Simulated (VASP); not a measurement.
# DyN (F-43m) in VASP: single point with LDA+U

Aim: the single point of DyN with LDA+U.

Program: VASP 6.6.1. These are calculated values, not measurements. Logs are shortened: lines on timing, memory, paths and dates and some standing lists are left out, and cuts for length are marked.

**1. The cell of the first run**

Symmetry: F-43m, No. 216, cubic system. The conventional cell has a = 5.402 Å, b = 5.402 Å, c = 5.402 Å, α = 90.00°, β = 90.00°, γ = 90.00°. Within 3.1 Å of Dy (site symmetry -43m) lie 4 N at 2.34 Å. Within 3.1 Å of N (site symmetry -43m) lie 4 Dy at 2.34 Å.

**2. Single point, LDA+U, collinear spin, ferromagnetic start**

Contents of INCAR:

```
  PREC = Accurate
  ENCUT = 600
  EDIFF = 1E-6
  ISMEAR = 0
  SIGMA = 0.05
  LREAL = False
  LASPH = True
  NELM = 200
  ALGO = Normal
  ISIF = 2
  LWAVE = False
  LCHARG = False
  ISPIN = 2
  MAGMOM = 1.25 0
  LORBIT = 11
  NUPDOWN = 1.25
  LMAXMIX = 6
  LDAU = True
  LDAUTYPE = 1
  LDAUL = 3 -1
  LDAUU = 2 0
  LDAUJ = 0.5 0
  LDAUPRINT = 1
  GGA = CA
  NBANDS = 24
  GGA_COMPAT = False
```

Contents of KPOINTS:

```
Automatic mesh
0
Gamma
  6 6 6
```

Contents of POSCAR:

```
DyN
1.0
    0.0000000000      2.7009243000      2.7009243000
    2.7009243000      0.0000000000      2.7009243000
    2.7009243000      2.7009243000      0.0000000000
Dy N
1 1
Direct
    0.0000000000      0.0000000000      0.0000000000
    0.2500000000      0.2500000000      0.2500000000
```

Potentials or basis: VASP PAW PBE potentials, release 64 (Dy, N).

The run is started by

```bash
$ cat potpaw_PBE.64/Dy/POTCAR potpaw_PBE.64/N/POTCAR > POTCAR
$ mpirun -np 1 vasp_std > vasp.out
```

OUTCAR:

```text
PREC = Accurate
   ENCUT = 600
   EDIFF = 1E-6
   ISMEAR = 0
   LREAL = False
   LASPH = True
   NELM = 200
   ISIF = 2
   ISPIN = 2
   LORBIT = 11
   NUPDOWN = 1.25
   GGA = CA

 ion  position               nearest neighbor table
   1  0.000  0.000  0.000-   2 2.34   2 2.34   2 2.34   2 2.34
   2  0.250  0.250  0.250-   1 2.34   1 2.34   1 2.34   1 2.34

  LATTYP: Found a face centered cubic cell.
 ALAT       =     5.4018486000

  Lattice vectors:

 A1 = (   0.0000000000,   2.7009243000,   2.7009243000)
 A2 = (   2.7009243000,   0.0000000000,   2.7009243000)
 A3 = (   2.7009243000,   2.7009243000,   0.0000000000)

Analysis of symmetry for initial positions (statically):
=====================================================================
 Subroutine PRICEL returns:
 Original cell was already a primitive cell.

 Routine SETGRP: Setting up the symmetry group for a
 face centered cubic supercell.

 Subroutine GETGRP returns: Found 24 space group operations
 (whereof 24 operations were pure point group operations)
 out of a pool of 48 trial point group operations.

The static configuration has the point symmetry T_d .

Analysis of symmetry for dynamics (positions and initial velocities):
=====================================================================
 Subroutine PRICEL returns:
 Original cell was already a primitive cell.

 Routine SETGRP: Setting up the symmetry group for a
 face centered cubic supercell.

 Subroutine GETGRP returns: Found 24 space group operations
 (whereof 24 operations were pure point group operations)
 out of a pool of 48 trial point group operations.

The dynamic configuration has the point symmetry T_d .

Analysis of structural, dynamic, and magnetic symmetry:
=====================================================================
 Subroutine PRICEL returns:
 Original cell was already a primitive cell.

 Routine SETGRP: Setting up the symmetry group for a
 face centered cubic supercell.

 Subroutine GETGRP returns: Found 24 space group operations
 (whereof 24 operations were pure point group operations)
 out of a pool of 48 trial point group operations.

The overall configuration has the point symmetry T_d .

 Subroutine INISYM returns: Found 24 space group operations
 (whereof 24 operations are pure point group operations),
 and found     1 'primitive' translations

----------------------------------------------------------------------------------------

                                     Primitive cell

  volume of cell :      39.4064

  direct lattice vectors                    reciprocal lattice vectors
     0.000000000  2.700924300  2.700924300    -0.185121812  0.185121812  0.185121812
     2.700924300  0.000000000  2.700924300     0.185121812 -0.185121812  0.185121812
     2.700924300  2.700924300  0.000000000     0.185121812  0.185121812 -0.185121812

  length of vectors
     3.819683776  3.819683776  3.819683776     0.320640384  0.320640384  0.320640384

  position of ions in fractional coordinates (direct lattice)
     0.000000000  0.000000000  0.000000000
[... 120 lines left out ...]
  0.0776 -0.0000  0.8876 -0.0000  0.0000  0.0000 -0.0000
 -0.0000 -0.0000 -0.0000  0.9879  0.0000 -0.0000 -0.0000
  0.0000 -0.0000  0.0000  0.0000  0.8876  0.0000 -0.0776
  0.0000  0.0000  0.0000 -0.0000  0.0000  0.8275  0.0000
 -0.0000 -0.0000 -0.0000 -0.0000 -0.0776  0.0000  0.9277

spin component  2

  0.3756  0.0000 -0.4700 -0.0000 -0.0000  0.0000 -0.0000
  0.0000  0.8781 -0.0000 -0.0000 -0.0000 -0.0000 -0.0000
 -0.4700 -0.0000  0.6183 -0.0000 -0.0000  0.0000  0.0000
 -0.0000 -0.0000 -0.0000  0.0115  0.0000  0.0000 -0.0000
 -0.0000 -0.0000 -0.0000  0.0000  0.6183  0.0000  0.4700
  0.0000 -0.0000  0.0000  0.0000  0.0000  0.9824 -0.0000
 -0.0000 -0.0000  0.0000 -0.0000  0.4700 -0.0000  0.3756

 occupancies and eigenvectors

  o =  0.0115  v =  0.0000  0.0000  0.0000  0.0000  0.0000  0.0000  0.0000 -0.7906  0.0000 -0.6124 -0.0000 -0.0000  0.0000 -0.0000      0.0000  0.0000  0.0000  0.0000  0.0000  0.0000  0.0000  0.0000  0.0000  0.0000  0.0000  0.0000  0.0000  0.0000
  o =  0.0115  v =  0.0000  0.0000  0.0000  0.0000  0.0000  0.0000  0.0000  0.0000 -0.0000 -0.0000 -0.0498  0.6116 -0.0000 -0.7896      0.0000  0.0000  0.0000  0.0000  0.0000  0.0000  0.0000  0.0000  0.0000  0.0000  0.0000  0.0000  0.0000  0.0000
  o =  0.0115  v =  0.0000  0.0000  0.0000  0.0000  0.0000  0.0000  0.0000  0.0000 -0.0000  0.0000 -0.9988 -0.0305  0.0000  0.0394      0.0000  0.0000  0.0000  0.0000  0.0000  0.0000  0.0000  0.0000  0.0000  0.0000  0.0000  0.0000  0.0000  0.0000
  o =  0.0246  v =  0.0000 -1.0000  0.0000 -0.0000  0.0000  0.0000  0.0000  0.0000  0.0000  0.0000  0.0000  0.0000  0.0000  0.0000      0.0000  0.0000  0.0000  0.0000  0.0000  0.0000  0.0000  0.0000  0.0000  0.0000  0.0000  0.0000  0.0000  0.0000
  o =  0.8275  v =  0.0000  0.0000  0.0000 -0.0000 -0.0053 -1.0000 -0.0041  0.0000  0.0000  0.0000  0.0000  0.0000  0.0000  0.0000      0.0000  0.0000  0.0000  0.0000  0.0000  0.0000  0.0000  0.0000  0.0000  0.0000  0.0000  0.0000  0.0000  0.0000
  o =  0.8275  v =  0.0000  0.0000 -0.0000  0.0000  0.7906 -0.0067  0.6124  0.0000  0.0000  0.0000  0.0000  0.0000  0.0000  0.0000      0.0000  0.0000  0.0000  0.0000  0.0000  0.0000  0.0000  0.0000  0.0000  0.0000  0.0000  0.0000  0.0000  0.0000
  o =  0.8275  v = -0.6124  0.0000  0.7906 -0.0000  0.0000  0.0000 -0.0000  0.0000  0.0000  0.0000  0.0000  0.0000  0.0000  0.0000      0.0000  0.0000  0.0000  0.0000  0.0000  0.0000  0.0000  0.0000  0.0000  0.0000  0.0000  0.0000  0.0000  0.0000
  o =  0.8781  v =  0.0000  0.0000  0.0000  0.0000  0.0000  0.0000  0.0000  0.0000 -1.0000 -0.0000 -0.0000 -0.0000 -0.0000 -0.0000      0.0000  0.0000  0.0000  0.0000  0.0000  0.0000  0.0000  0.0000  0.0000  0.0000  0.0000  0.0000  0.0000  0.0000
  o =  0.9824  v =  0.0000  0.0000  0.0000  0.0000  0.0000  0.0000  0.0000  0.0000  0.0000 -0.0000 -0.0000 -0.0002 -1.0000 -0.0001      0.0000  0.0000  0.0000  0.0000  0.0000  0.0000  0.0000  0.0000  0.0000  0.0000  0.0000  0.0000  0.0000  0.0000
  o =  0.9824  v =  0.0000  0.0000  0.0000  0.0000  0.0000  0.0000  0.0000  0.0000  0.0000  0.0000 -0.0000 -0.7906  0.0002 -0.6124      0.0000  0.0000  0.0000  0.0000  0.0000  0.0000  0.0000  0.0000  0.0000  0.0000  0.0000  0.0000  0.0000  0.0000
  o =  0.9824  v =  0.0000  0.0000  0.0000  0.0000  0.0000  0.0000  0.0000 -0.6124  0.0000  0.7906  0.0000  0.0000 -0.0000  0.0000      0.0000  0.0000  0.0000  0.0000  0.0000  0.0000  0.0000  0.0000  0.0000  0.0000  0.0000  0.0000  0.0000  0.0000
  o =  0.9879  v =  0.0000  0.0000  0.0000  0.9939  0.0676 -0.0000 -0.0872  0.0000  0.0000  0.0000  0.0000  0.0000  0.0000  0.0000      0.0000  0.0000  0.0000  0.0000  0.0000  0.0000  0.0000  0.0000  0.0000  0.0000  0.0000  0.0000  0.0000  0.0000
  o =  0.9879  v =  0.0000 -0.0000 -0.0000 -0.1103  0.6086  0.0000 -0.7857  0.0000  0.0000  0.0000  0.0000  0.0000  0.0000  0.0000      0.0000  0.0000  0.0000  0.0000  0.0000  0.0000  0.0000  0.0000  0.0000  0.0000  0.0000  0.0000  0.0000  0.0000
  o =  0.9879  v = -0.7906  0.0000 -0.6124  0.0000 -0.0000 -0.0000  0.0000  0.0000  0.0000  0.0000  0.0000  0.0000  0.0000  0.0000      0.0000  0.0000  0.0000  0.0000  0.0000  0.0000  0.0000  0.0000  0.0000  0.0000  0.0000  0.0000  0.0000  0.0000

 number of electron      24.9999997 magnetization       1.2500002

 Free energy of the ion-electron system (eV)
  ---------------------------------------------------
  ext. energy  EPLUGINS =         0.00000000
  ---------------------------------------------------
  free energy    TOTEN  =       -16.13778130 eV

  energy without entropy =      -16.12939623  energy(sigma->0) =      -16.13358877

 E-fermi :   1.5415     XC(G=0): -10.4935

 val. band max:        1.5312990438   @ k =  -0.3333   0.3333   0.0000
 cond. band min:       1.0117184960   @ k =  -0.3333   0.1667   0.0000
 fundamental gap:     -0.5195805478
 Fermi energy:         1.0064961674

 spin component 1

 k-point     1 :       0.0000    0.0000    0.0000
  band No.  band energies     occupation
      1     -42.9582      1.00000
      2     -18.9950      1.00000
      3     -18.9950      1.00000
      4     -18.9950      1.00000
      5     -10.7019      1.00000
      6      -0.8798      1.00000
[... 421 lines left out ...]
     23      14.0691      0.00000
     24      14.9070      0.00000
 Fermi energy:         1.5415436888

 spin component 2

 k-point     1 :       0.0000    0.0000    0.0000
  band No.  band energies     occupation
      1     -42.3166      1.00000
      2     -18.5329      1.00000
      3     -18.5329      1.00000
      4     -18.5329      1.00000
      5     -11.0873      1.00000
      6      -0.7833      1.00000
[... 421 lines left out ...]
     23      14.2974      0.00000
     24      14.8764      0.00000

------------------------ aborting loop because EDIFF is reached ----------------------------------------

  FORCE on cell =-STRESS in cart. coord.  units (eV):
  Direction    XX          YY          ZZ          XY          YZ          ZX
  --------------------------------------------------------------------------------------
  -------------------------------------------------------------------------------------
  Total       -2.6580882     -2.6580882     -2.6580882      0.0000000      0.0000000     -0.0000000
  in kB     -108.0718870   -108.0718870   -108.0718870      0.0000000      0.0000000     -0.0000000
  external PRESSURE =    -108.0718870 kB  Pullay stress =       0.0000000 kB

 VOLUME and BASIS-vectors are now :
 -----------------------------------------------------------------------------
  energy-cutoff  :      600.00
  volume of cell :       39.41
      direct lattice vectors                 reciprocal lattice vectors
     0.000000000  2.700924300  2.700924300    -0.185121812  0.185121812  0.185121812
     2.700924300  0.000000000  2.700924300     0.185121812 -0.185121812  0.185121812
     2.700924300  2.700924300  0.000000000     0.185121812  0.185121812 -0.185121812

 POSITION                                       TOTAL-FORCE (eV/Angst)
 -----------------------------------------------------------------------------------
      0.00000      0.00000      0.00000        -0.000000     -0.000000     -0.000000
      1.35046      1.35046      1.35046         0.000000      0.000000      0.000000
 -----------------------------------------------------------------------------------
    total drift:                                0.000000      0.000000      0.000000

  FREE ENERGIE OF THE ION-ELECTRON SYSTEM (eV)
  ---------------------------------------------------
  free  energy   TOTEN  =       -16.1377813039 eV

  energy  without entropy=      -16.1293962344  energy(sigma->0) =      -16.13358877

 total charge

# of ion       s       p       d       f       tot
--------------------------------------------------
    1        2.103   5.824   0.563   9.320  17.810
    2        1.248   2.326   0.000   0.000   3.574
--------------------------------------------------
tot          3.351   8.150   0.563   9.320  21.384

 magnetization (x)

# of ion       s       p       d       f       tot
--------------------------------------------------
    1       -0.000  -0.034  -0.006   1.610   1.569
    2       -0.007  -0.233   0.000   0.000  -0.240
--------------------------------------------------
tot         -0.007  -0.267  -0.006   1.610   1.329
```

Run time: 2.3 min. Hardware: 1 thread of Intel Xeon (Emerald Rapids), shared host; peak memory 0.19 GiB.

Results:

```yaml
Free_energy: -16.1378 eV
Pressure: -10.8 GPa
Net_moment: 1.25 μB per cell
Site_moments: Dy +1.57; N -0.24 μB
Valence_electrons_inside_the_program's_atomic_spheres: Dy 17.81; N 3.57
```

Eigenvalues of the final occupation matrices:
| site | spin | trace | eigenvalues |
| --- | --- | --- | --- |
| site 1 f | 1 | 5.47 | 0.02 0.83 0.83 0.83 0.99 0.99 0.99 |
| site 1 f | 2 | 3.86 | 0.01 0.01 0.01 0.88 0.98 0.98 0.98 |

Caveat: the magnetic or orbital state may not be the lowest; the cell stands under tension; the PAW data sets were made with another functional, which shifts forces and pressure a little; spin-orbit coupling is left out, which moves the levels of the heavy elements; the total moment is fixed, so each spin has its own Fermi level and the state may be an excited one.
